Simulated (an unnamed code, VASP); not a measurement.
# B (B/Ir(111)): VASP beside the unnamed code

One calculation is typed for both programs; each brings its own data sets. How far apart do they land? The cell is taken from a series of runs on this material, whose earlier steps may have relaxed, scaled, displaced or heated it; both programs get it as it stands.

Program: the unnamed code. Level of theory: plane waves, with VASP 6.6.1 beside it; LDA. Results are calculated unless marked as measured.

## 1. Set-up

The cell holds 1 atom: 1 B. Cell: a = 5.431 Å, b = 5.431 Å, c = 26.137 Å, α = 90.0°, β = 90.0°, γ = 60.0°. Vacuum lies along c.

## 2. The unnamed code: single point, LDA

The unnamed code runs on its default PAW (the set named soft_2) files.

With cell and atoms fixed, the geometry can't cause a difference; cores, projectors, grids and the points listed under the comparison can.

File input.yaml:

```yaml
crystal:
  lattice:
    - [5.4305800796, 0.0, 0.0]
    - [2.7152900398, 4.7030203062, 0.0]
    - [0.0, 0.0, 26.1365840189]
  atoms:
    - { symbol: B, position: [0.1666666667, 0.1666666667, 0.6414784804], spin: 1.0 }
magnetization:
  spin_polarized: true
kpoints:
  mp_grid: { grid: [7, 7, 1] }
hamiltonian:
  xc: lda
scf:
  occupations: { method: fermi_dirac, width: 0.1 }
  convergence: { dr2_threshold: 1.0e-08 }
efield:
  axis: 3
  dipole_correction: true
  ramp_position: 0.97
  ramp_width: 0.06
output:
  write_potential: true
  write_density: true
  volumetric_format: npy
```

Started as:

```console
> dft run input.yaml --threads 4 --pin off --max-ram 12288MiB --backend cpu --events-out ev --progress --plain --runs-dir out
```

Numbers of over 12 decimals in the logs are rounded to 6 here.

The program printed:

```text
Engine: dft, x86_64-unknown-linux-gnu
Pseudopotentials: kind: paw
Pseudopotential: B, paw, valence charge 3, recommended cutoff 420 eV (normal), B.paw
Functional definition: SPW92
  exchange = slater_x
  correlation = pw_c
Crystal: 1 atoms, lattice volume = 667.532 Å³
Basis set: ecut = 420 eV, 12993 PW (Γ)
Bands: 6, of which v1, the nominal top of the filled ones, is band 2 counted from 1 (1 counted from 0)
Symmetry: 12 space group operations
k-points: 8 of 49
Non-local potential: B, projectors of the file, l = 0: 2, l = 1: 2, l = 2: 1
PAW form: soft (Blöchl's): semilocal exchange-correlation on the pseudo side does not see the compensation charge
PAW frozen core: B, regenerated for the run's functional, and the local potential with it (the file was generated under x = pbe(κ = 0.804, μ = 0.219515), c = pbe(β = 0.066725))
PAW one-centre angular grid: B, 110 points (default); XC on 64 Gauss nodes
Initial density: superposition of atomic densities (neutral atoms: chi_scale 0, normalization atom)
Starting moments: Σ|m| = 1 μB on 1 of 1 site
Initial wavefunctions: pseudopotential atomic-orbital guess
Functional: x = slater, c = lda
iter 1 solved again at ethr=1.35e-4 eV; its pass at ethr=3.10e-3 eV (dr2=4.05e-3 eV) is discarded
SCF iter   1: F=—  HF=-142.795243 eV  |F-HF|=—  |Δ(HF+E_count)|=         —  Δρ=9.07e-4 (↑9.07e-4 ↓4.15e-4)  dr2=3.95e-3  dr2_m=2.46e-3  M=1.000 μB ∫|m|=1.000 μB  β_m=0.30  ethr=1.35e-4  p=-0.000 e·Å  D=-1.76e-10 V/Å  ΔV_dip=0.00 eV  dr2_dipole=7.16e-14  V_vac-E_F(+/−)=4.24/4.24 eV  ⟨swp⟩=1.0  Hψ=1040  notcnv=0
efield: sawtooth ramp at fractional position 0.9700 (set: `efield.ramp_position`, or a place that a band, a saddle search or an elastic batch's reference lends), width 0.0600; the density the first Hamiltonian is built on has a dipole p = -0.000 e·Å; the dipole correction subtracts the counter field D = -1.76e-10 V/Å, which shifts the + side's vacuum level by +0.00 eV against the − side's; the planar-averaged density in the ramp window peaks in size at 5.9e-9 e/Å³
preconditioner: auto → none  [metal: Δε(μ)=0.011 eV  Ē_g=5.064 eV  σ=0.100 eV  W_gap=0.03  n_scr=8 (ndim 8)  ℏωp=2.0 eV  f_vac=0.801  D(μ)=5.01/eV (n_scr^D=8)  sad-step TF]
SCF iter   2: F=—  HF=-142.800171 eV  |F-HF|=—  |Δ(HF+E_count)|=   4.93e-3  Δρ=6.89e-4 (↑6.89e-4 ↓2.95e-4)  dr2=2.51e-3  dr2_m=1.35e-3  M=1.000 μB ∫|m|=1.000 μB  β_m=0.30  ethr=1.32e-4  p=0.000 e·Å  D=1.15e-6 V/Å  ΔV_dip=-0.00 eV  dr2_dipole=2.22e-12  V_vac-E_F(+/−)=4.26/4.26 eV  ⟨swp⟩=1.5  Hψ=104  notcnv=0  κ⁻¹=1.0e0(r=1)
SCF iter   3: F=—  HF=-142.802801 eV  |F-HF|=—  |Δ(HF+E_count)|=   2.63e-3  Δρ=3.20e-4 (↑2.73e-4 ↓3.20e-4)  dr2=2.24e-4  dr2_m=4.73e-4  M=1.000 μB ∫|m|=1.000 μB  β_m=0.30  ethr=8.38e-5  p=0.000 e·Å  D=3.17e-6 V/Å  ΔV_dip=-0.00 eV  dr2_dipole=1.92e-11  V_vac-E_F(+/−)=4.30/4.30 eV  ⟨swp⟩=2.0  Hψ=120  notcnv=0  κ⁻¹=1.0e-2(r=2)
SCF iter   4: F=—  HF=-142.804188 eV  |F-HF|=—  |Δ(HF+E_count)|=   1.39e-3  Δρ=2.45e-4 (↑2.45e-4 ↓2.04e-4)  dr2=9.56e-5  dr2_m=3.03e-4  M=1.000 μB ∫|m|=1.000 μB  β_m=0.30  ethr=7.47e-6  p=0.000 e·Å  D=1.90e-6 V/Å  ΔV_dip=-0.00 eV  dr2_dipole=6.20e-12  V_vac-E_F(+/−)=4.28/4.28 eV  ⟨swp⟩=2.4  Hψ=133  notcnv=0  κ⁻¹=2.5e-3(r=3)
SCF iter   5: F=—  HF=-142.804999 eV  |F-HF|=—  |Δ(HF+E_count)|=   8.11e-4  Δρ=1.71e-4 (↑1.71e-4 ↓1.63e-4)  dr2=6.54e-6  dr2_m=1.70e-4  M=1.000 μB ∫|m|=1.000 μB  β_m=0.30  ethr=3.19e-6  p=0.000 e·Å  D=3.27e-7 V/Å  ΔV_dip=-0.00 eV  dr2_dipole=3.26e-14  V_vac-E_F(+/−)=4.28/4.28 eV  ⟨swp⟩=2.4  Hψ=128  notcnv=0  κ⁻¹=4.6e-6(r=4)
SCF iter   6: F=—  HF=-142.805415 eV  |F-HF|=—  |Δ(HF+E_count)|=   4.15e-4  Δρ=1.59e-4 (↑1.59e-4 ↓1.16e-4)  dr2=2.62e-5  dr2_m=1.12e-4  M=1.000 μB ∫|m|=1.000 μB  β_m=1.20  ethr=2.18e-7  p=0.000 e·Å  D=1.66e-7 V/Å  ΔV_dip=-0.00 eV  dr2_dipole=2.66e-15  V_vac-E_F(+/−)=4.27/4.27 eV  ⟨swp⟩=2.6  Hψ=147  notcnv=0
Mixer restart at iter 6: flushing history
spin-set hold released at iteration 6 (site moments contracting): the magnetisation degrees of freedom join the quasi-Newton model from the next iteration; the mixer history was flushed
SCF iter   7: F=—  HF=-142.805903 eV  |F-HF|=—  |Δ(HF+E_count)|=   4.89e-4  Δρ=2.01e-4 (↑2.01e-4 ↓3.32e-5)  dr2=2.96e-4  dr2_m=4.60e-5  M=1.000 μB ∫|m|=1.000 μB  β_m=1.20  ethr=2.18e-7  p=0.000 e·Å  D=1.54e-7 V/Å  ΔV_dip=-0.00 eV  dr2_dipole=2.15e-18  V_vac-E_F(+/−)=4.27/4.27 eV  ⟨swp⟩=3.0  Hψ=168  notcnv=0  κ⁻¹=1.0e0(r=1)
density mixer auto → broyden: no gap read (density of states about μ 2.58 of a free-electron gas's, 8 screened modes)
SCF iter   8: F=—  HF=-142.805911 eV  |F-HF|=—  |Δ(HF+E_count)|=   8.19e-6  Δρ=2.01e-4 (↑2.01e-4 ↓3.57e-5)  dr2=3.04e-4  dr2_m=4.44e-5  M=1.000 μB ∫|m|=1.000 μB  β_m=1.20  ethr=2.18e-7  p=0.000 e·Å  D=1.54e-7 V/Å  ΔV_dip=-0.00 eV  dr2_dipole=1.01e-17  V_vac-E_F(+/−)=4.27/4.27 eV  ⟨swp⟩=1.0  Hψ=96  notcnv=0  κ⁻¹=2.6e-4(r=2)
SCF iter   9: F=—  HF=-142.805871 eV  |F-HF|=—  |Δ(HF+E_count)|=   4.08e-5  Δρ=2.40e-4 (↑2.40e-4 ↓2.78e-5)  dr2=3.94e-4  dr2_m=7.04e-5  M=1.000 μB ∫|m|=1.000 μB  β_m=1.20  ethr=2.18e-7  p=0.000 e·Å  D=1.47e-7 V/Å  ΔV_dip=-0.00 eV  dr2_dipole=5.86e-15  V_vac-E_F(+/−)=4.27/4.27 eV  ⟨swp⟩=2.0  Hψ=122  notcnv=0  κ⁻¹=2.4e-4(r=3)
SCF iter  10: F=—  HF=-142.805967 eV  |F-HF|=—  |Δ(HF+E_count)|=   9.65e-5  Δρ=5.45e-6 (↑5.45e-6 ↓5.28e-6)  dr2=1.31e-6  dr2_m=3.05e-8  M=1.000 μB ∫|m|=1.000 μB  β_m=1.20  ethr=2.18e-7  p=0.000 e·Å  D=1.12e-7 V/Å  ΔV_dip=-0.00 eV  dr2_dipole=1.16e-15  V_vac-E_F(+/−)=4.26/4.26 eV  ⟨swp⟩=2.8  Hψ=151  notcnv=0  κ⁻¹=6.3e-5(r=4)
SCF iter  11: F=—  HF=-142.805974 eV  |F-HF|=—  |Δ(HF+E_count)|=   7.04e-6  Δρ=7.32e-6 (↑7.32e-6 ↓2.30e-6)  dr2=5.75e-7  dr2_m=7.47e-8  M=1.000 μB ∫|m|=1.000 μB  β_m=1.20  ethr=4.37e-8  p=0.000 e·Å  D=1.03e-7 V/Å  ΔV_dip=-0.00 eV  dr2_dipole=1.29e-15  V_vac-E_F(+/−)=4.26/4.26 eV  ⟨swp⟩=2.1  Hψ=115  notcnv=0  κ⁻¹=6.3e-5(r=5)
SCF iter  12: F=—  HF=-142.805979 eV  |F-HF|=—  |Δ(HF+E_count)|=   4.49e-6  Δρ=1.09e-6 (↑1.09e-6 ↓1.03e-6)  dr2=2.32e-8  dr2_m=1.93e-9  M=1.000 μB ∫|m|=1.000 μB  β_m=1.20  ethr=1.92e-8  p=0.000 e·Å  D=1.22e-7 V/Å  ΔV_dip=-0.00 eV  dr2_dipole=2.64e-16  V_vac-E_F(+/−)=4.26/4.26 eV  ⟨swp⟩=2.3  Hψ=122  notcnv=0  κ⁻¹=3.2e-5(r=6)
SCF iter  13: F=—  HF=-142.805979 eV  |F-HF|=—  |Δ(HF+E_count)|=   7.90e-7  Δρ=6.86e-7 (↑6.86e-7 ↓6.69e-7)  dr2=1.05e-8  dr2_m=2.22e-10  M=1.000 μB ∫|m|=1.000 μB  β_m=1.20  ethr=3.33e-10  p=0.000 e·Å  D=1.26e-7 V/Å  ΔV_dip=-0.00 eV  dr2_dipole=2.52e-15  V_vac-E_F(+/−)=4.26/4.26 eV  ⟨swp⟩=4.4  Hψ=365  notcnv=0  κ⁻¹=3.3e-6(r=7)
iter 14 did not close the SCF: its close was put off for the exchange–correlation potential of the local minority spin (scf_convergence_deferred on its scf_iter line)
SCF iter  14: F=-142.805980 eV  HF=-142.805980 eV  |F-HF|=5.10e-9  |Δ(HF+E_count)|=   5.19e-7  Δρ=1.76e-7 (↑1.76e-7 ↓1.04e-7)  dr2=4.01e-11  dr2_m=1.14e-10  M=1.000 μB ∫|m|=1.000 μB  β_m=1.20  ethr=3.33e-10  p=0.000 e·Å  D=1.62e-7 V/Å  ΔV_dip=-0.00 eV  dr2_dipole=9.45e-16  V_vac-E_F(+/−)=4.26/4.26 eV  ⟨swp⟩=3.9  Hψ=398  notcnv=0  κ⁻¹=9.0e-8(r=8)
SCF iter  15: F=-142.805979 eV  HF=-142.805979 eV  |F-HF|=3.16e-9  |Δ(HF+E_count)|=   5.56e-7  Δρ=2.32e-8 (↑1.84e-8 ↓2.32e-8)  dr2=5.62e-12  dr2_m=1.28e-12  M=1.000 μB ∫|m|=1.000 μB  ethr=1.34e-12  p=0.000 e·Å  D=1.56e-7 V/Å  ΔV_dip=-0.00 eV  dr2_dipole=3.97e-16  V_vac-E_F(+/−)=4.26/4.26 eV  ⟨swp⟩=2.4  Hψ=430  notcnv=0
SCF 1 converged in 15 iterations: F = -142.805979 eV  dr2 = 5.62e-12
  greatest PAW one-centre occupation: 0.663 electrons in one spin orbital (limit 2), on the B atom at site 0 (counted from 0), in its partial waves of l = 0
WARN: The output density's exchange-correlation potential varies sharply where the density is thin. Do not read a vacuum level from v_tot or v_xc, or from such a field of the output density. On a cell that repeats whose density bears no net charge and no dipole along the vacuum's axis use v_es (v_loc + v_h of the components); under efield.dipole_correction with no amplitude use v_es + v_field, which holds any externa [...]
this state was not tested for a lower state beside it, because the mixer in use, unlike msr1, does not test its closes by its own steps (another_mixer; see scf.mixing.algorithm and scf.lower_state_search)
SCF converged after 15 iterations
Magnetization: 0.9996 μB (1.9998 up, 1.0002 down)
Absolute magnetization: 0.9997 μB (∫|ρ↑−ρ↓|, with the PAW one-centre terms)
Spin contamination: 0.0006 ħ² per cell (⟨S²⟩ above its minimum at these occupations)
Per-site moments (μB) at R_I (Å): [(0.946131, 2.240114)]
Free energy (F): -142.805979 eV
Harris-Foulkes:  -142.805979 eV  (|F-HF|=3.16e-9)
Internal energy: -142.656336 eV  (E = F + TS)
E sigma→0 (E₀):  -142.731158 eV
Entropy (-TS):   -0.149643 eV (-149.643 meV/atom)
Fermi energy:    -4.064816 eV
Dipole field:    D = 0.000000 V/Å  (p = 0.000001 e·Å, saw-weighted, corrected)
Work function:   Φ+ = 4.2604 eV   Φ− = 4.2604 eV
Levels:          The Fermi level and band energies are counted from a zero that moves with the ramp; work functions are not
--- Per-component energies (eV) ---
  E_band       = -22.346161
  E_kinetic    = 31.090338
  E_local      = -187.913253  (includes V_loc(G=0)·N_el)
  E_nonlocal   = 17.567074
  E_hartree    = 73.940003
  E_xc         = -24.496801
  E_vxc        = -28.339138  (∫ρ·V_xc dr)
  E_paw        = -72.055845  (= ΣΔE_a)
  E_vpaw       = -2.631186  (= ΣTr[D̂ρ^β])
  E_aug_tail   = -0.000001  (compensation charges beyond the density's cutoff)
  E_efield     = 0.000000  (sawtooth field / dipole correction)
  E_vefield    = -0.000002  (∫n·V_field dr)
  E_ewald      = 19.166314
  E_core_change = 0.045834  (= ΣΔE_core)
  E_smearing   = -0.149643  (= −TS)
  E_closure    = 0.000000  (closes the sum)
  Σ components = -142.805979   (vs F -142.805979, Δ=0.00e0)
--- Band table (eV; the first three rows and the last of 16) ---
  k-point 0 ↑: bands = ["-9.7472", "-4.0399", "-3.7635", "-3.7635", "-0.5527", "0.1003"]
  k-point 1 ↑: bands = ["-9.7323", "-4.0191", "-3.8669", "-3.7824", "-0.3676", "0.2190"]
  k-point 2 ↑: bands = ["-9.6982", "-4.0768", "-3.9716", "-3.8239", "0.1119", "0.5692"]
  k-point 7 ↓: bands = ["-8.5568", "-3.1669", "-2.9997", "-2.9908", "1.4558", "1.5951"]
```

Run time: 5.6 s. Hardware: 4 threads of Intel Xeon Platinum 8259CL at 2.50GHz (Skylake/Cascade Lake), shared host; peak memory 0.73 GiB.

In the SCF lines HF is the Harris–Foulkes energy and dr2 the Hartree energy of the density residual, in eV; the loop may stop once dr2 is under the threshold and the program's other checks hold. Hψ counts applications of the Hamiltonian.

## 3. VASP: single point, LDA

The same cell, functional (in two slightly different forms), mesh and smearing now go to VASP, with its own data sets.

Lines of VASP's logs that name or quote its potential files are left out.

File INCAR:

```
SYSTEM = B
PREC = Accurate
ENCUT = 420
EDIFF = 1E-06
NELM = 200
ISMEAR = -1
SIGMA = 0.1
LREAL = .FALSE.
ALGO = Normal
GGA = PW92
NBANDS = 9
ISPIN = 2
MAGMOM = 0.95
LORBIT = 11
LWAVE = .FALSE.
LCHARG = .FALSE.
ISIF = 2
LDIPOL = .TRUE.
IDIPOL = 3
DIPOL = 0.5 0.5 0.641
LVHAR = .TRUE.
LASPH = .TRUE.
GGA_COMPAT = .FALSE.
NELMDL = -8
```

File POSCAR:

```
B
1.0
    5.4305800796      0.0000000000      0.0000000000
    2.7152900398      4.7030203062      0.0000000000
    0.0000000000      0.0000000000     26.1365840189
B
1
Direct
    0.1666666667      0.1666666667      0.6414784804
```

File KPOINTS:

```
Automatic mesh
0
Gamma
7 7 1
0 0 0
```

PAW data sets: B (LDA family, release 64).

Started as:

```console
> mpirun -np 1 vasp_std
```

The program printed:

```text
[banner, memory and clock lines left out]
running    1 mpi-ranks, on    1 nodes
 distrk:  each k-point on    1 cores,    1 groups
 distr:  one band on    1 cores,    1 groups

 POSCAR found type information on POSCAR B
 POSCAR found :  1 types and       1 ions
|                                                                             |
|               ----> ADVICE to this user running VASP <----                  |
|                                                                             |
|     You enforced a specific xc type in the INCAR file but a different       |
|     [... a line on the potential file left out ...]
|     I HOPE YOU KNOW WHAT YOU ARE DOING!                                     |
|                                                                             |

 LDA part: xc-table for (Slater(with rela. corr.)+PW92), standard interpolation
 POSCAR, INCAR and KPOINTS ok, starting setup
 FFT: planning ... GRIDC
 FFT: planning ... GRID_SOFT
 FFT: planning ... GRID
 WAVECAR not read
 entering main loop
       N       E                     dE             d eps       ncg     rms          rms(c)
DAV:   1     0.902279660414E+01    0.90228E+01   -0.50526E+02   288   0.119E+02
DAV:   2     0.762684167353E-01   -0.89465E+01   -0.85385E+01   505   0.212E+01
DAV:   3    -0.475972579420E+00   -0.55224E+00   -0.48161E+00   359   0.649E+00
DAV:   4    -0.492373440421E+00   -0.16401E-01   -0.15696E-01   332   0.962E-01
DAV:   5    -0.492546059599E+00   -0.17262E-03   -0.17255E-03   365   0.116E-01
DAV:   6    -0.492547952173E+00   -0.18926E-05   -0.18927E-05   355   0.108E-02
DAV:   7    -0.492547966502E+00   -0.14329E-07   -0.14684E-07   378   0.950E-04
DAV:   8    -0.492547967114E+00   -0.61232E-09   -0.33521E-09   241   0.137E-04    0.473E-01
DAV:   9    -0.499500745105E+00   -0.69528E-02   -0.66603E-03   311   0.348E-01    0.331E-01
DAV:  10    -0.501473822352E+00   -0.19731E-02   -0.67923E-04   318   0.123E-01    0.243E-01
DAV:  11    -0.501421223996E+00    0.52598E-04   -0.57405E-05   327   0.222E-02    0.262E-01
DAV:  12    -0.500961242427E+00    0.45998E-03   -0.66185E-04   325   0.765E-02    0.518E-02
DAV:  13    -0.501267289134E+00   -0.30605E-03   -0.12169E-04   332   0.351E-02    0.308E-02
DAV:  14    -0.501469755905E+00   -0.20247E-03   -0.22114E-05   323   0.127E-02    0.223E-02
[...]
DAV:  18    -0.502054770846E+00   -0.72965E-04   -0.26178E-06   326   0.319E-03    0.406E-03
DAV:  19    -0.502097672097E+00   -0.42901E-04   -0.15100E-06   301   0.254E-03    0.181E-03
DAV:  20    -0.502109914166E+00   -0.12242E-04   -0.59013E-07   334   0.168E-03    0.103E-03
DAV:  21    -0.502115942227E+00   -0.60281E-05   -0.32042E-07   317   0.109E-03    0.712E-04
DAV:  22    -0.502119574309E+00   -0.36321E-05   -0.59981E-07   309   0.139E-03    0.408E-04
DAV:  23    -0.502122883320E+00   -0.33090E-05   -0.13647E-07   329   0.595E-04    0.306E-04
DAV:  24    -0.502126685911E+00   -0.38026E-05   -0.28865E-07   309   0.751E-04    0.156E-04
DAV:  25    -0.502127584592E+00   -0.89868E-06   -0.35399E-08   321   0.275E-04
   1 F= -.50212758E+00 E0= -.42731171E+00  d E =-.149632E+00  mag=     0.9995
```

From OUTCAR (step 3):

```text
ion  position               nearest neighbor table
   1  0.167  0.167  0.641-

  LATTYP: Found a hexagonal cell.
 ALAT       =     5.4305800796
 C/A-ratio  =     4.8128530720

 Subroutine GETGRP returns: Found 24 space group operations
 (whereof  2 operations were pure point group operations)

The static configuration has the point symmetry C_1h.
 The point group associated with its full space group is D_6h.

 Found      8 irreducible k-points:

   k-points           NKPTS =      8   k-points in BZ     NKDIM =      8   number of bands    NBANDS=      9

   dimension x,y,z NGX =    36 NGY =   36 NGZ =  180
   dimension x,y,z NGXF=    72 NGYF=   72 NGZF=  360

   ENCUT  =  420.0 eV  30.87 Ry    5.56 a.u.   9.07  9.07 43.67*2*pi/ulx,y,z

   NELECT =       3.0000    total number of electrons

 k-points in reciprocal lattice and weights: Automatic mesh
   0.00000000  0.00000000  0.00000000       0.020
   0.14285714  0.00000000  0.00000000       0.122
   0.28571429  0.00000000  0.00000000       0.122
   0.42857143  0.00000000  0.00000000       0.122
   0.28571429  0.14285714  0.00000000       0.122
   0.42857143  0.14285714  0.00000000       0.245
  -0.42857143  0.14285714  0.00000000       0.122
  -0.42857143  0.28571429  0.00000000       0.122

 dipolmoment           0.000000      0.000000      0.000003 electrons x Angstroem

 average (electrostatic) potential at core
       1 -44.6301

 E-fermi :  -4.0955

 spin component 1
 k-point     1 :       0.0000    0.0000    0.0000
  band No.  band energies     occupation
      1      -9.7748      1.00000
      2      -4.0705      0.43774
      3      -3.7942      0.04686
      4      -3.7942      0.04686
      5      -0.5782      0.00000
      6       0.0916      0.00000
    ...

 k-point     2 :       0.1429    0.0000    0.0000
  band No.  band energies     occupation
      1      -9.7599      1.00000
      2      -4.0497      0.38749
      3      -3.8976      0.12141
      4      -3.8131      0.05605
      5      -0.3926      0.00000
      6       0.2096      0.00000
    ...

 k-point     3 :       0.2857    0.0000    0.0000
  band No.  band energies     occupation
      1      -9.7257      1.00000
      2      -4.1075      0.53006
      3      -4.0022      0.28223
      4      -3.8546      0.08250
      5       0.0876      0.00000
      6       0.5575      0.00000
      7       0.7684      0.00000
    ...

 k-point     4 :       0.4286    0.0000    0.0000
  band No.  band energies     occupation
      1      -9.6975      1.00000
      2      -4.2596      0.83765
      3      -3.9631      0.21008
      4      -3.8870      0.11059
      5       0.7454      0.00000
      6       1.0988      0.00000
      7       1.4525      0.00000
    ...

 k-point     5 :       0.2857    0.1429    0.0000
  band No.  band energies     occupation
      1      -9.7353      1.00000
      2      -4.0379      0.35985
      3      -4.0155      0.31007
      4      -3.8589      0.08580
      5      -0.0602      0.00000
      6       0.4430      0.00000
    ...

 k-point     6 :       0.4286    0.1429    0.0000
  band No.  band energies     occupation
      1      -9.7039      1.00000
      2      -4.1880      0.71611
      3      -3.9720      0.22536
      4      -3.9259      0.15504
      5       0.5134      0.00000
      6       0.8979      0.00000
      7       1.1850      0.00000
    ...

  Total       -0.2984636     -0.2984636     -0.0029357     -0.0000000      0.0000000      0.0000000
  in kB       -0.7163579     -0.7163579     -0.0070460     -0.0000000      0.0000000      0.0000000
  external PRESSURE =      -0.4799206 kB  Pullay stress =       0.0000000 kB

  energy-cutoff  :      420.00
  volume of cell :      667.53
      direct lattice vectors                 reciprocal lattice vectors
     5.430580080  0.000000000  0.000000000     0.184142391 -0.106314659  0.000000000
     2.715290040  4.703020306  0.000000000     0.000000000  0.212629318  0.000000000
     0.000000000  0.000000000 26.136584019     0.000000000  0.000000000  0.038260547

 POSITION                                       TOTAL-FORCE (eV/Angst)
 -----------------------------------------------------------------------------------
      1.35765      0.78384     16.76606        -0.000000      0.000000      0.000000
 -----------------------------------------------------------------------------------
    total drift:                                0.000000      0.000000     -0.000000

  FREE ENERGIE OF THE ION-ELECTRON SYSTEM (eV)
  ---------------------------------------------------
  free  energy   TOTEN  =        -0.5021275846 eV

  energy  without entropy=       -0.3524958256  energy(sigma->0) =       -0.42731171

 vacuum level on the upper side and lower side of the slab         0.165         0.165

 total charge
# of ion       s       p       d       tot
------------------------------------------
    1        0.937   0.394   0.000   1.330

 magnetization (x)
# of ion       s       p       d       tot
------------------------------------------
    1        0.018   0.393   0.000   0.411

[... 6 further parts left out ...]
```

## 4. Side by side

Known differences besides the potentials themselves: VASP starts from the moments at which the unnamed code ended; VASP's log shows a relativistic correction to its local exchange, the unnamed code's none; site moments are counted in spheres of each program's own size. Total energies have different zeros and are not compared.

Compared:

```tsv
quantity	unnamed code	VASP	difference
total moment (μB)	1.00	1.00	0.00
moment on B1 (μB)	0.95	0.41	+0.53
work function, lower of the two faces (eV)	4.26	4.26	0.00
work function, higher of the two faces (eV)	4.26	4.26	0.00
```

Where the cell holds vacuum, a pressure given here is an average over it and none of the material. The total moments and the pattern agree; the site moments differ because the programs count them in spheres of different size.

## 5. Outcome

| Property | Result |
| --- | --- |
| difference in work function, lower of the two faces (single point, LDA) | -1.3e-4 eV |

What this shows: The difference in work function, lower of the two faces is -1.3e-4 eV (single point, LDA). How closely two codes agree says nothing of how well the functional describes the real material.

[Lines on the potential files, build, host, timing and source positions are cut from VASP's logs without a mark.]

[Logs are printed without paths, hosts, clocks, repeated set-up lines and the standing remarks that a program may print on its own settings, such as how far it seeks lower states.]

[Hosts, paths, dates, database ids (printed as entryN), source tags and the programs' standing remarks are cut or masked in the printed files.]

[VASP runs that did not converge can be left out without a line of their own.]
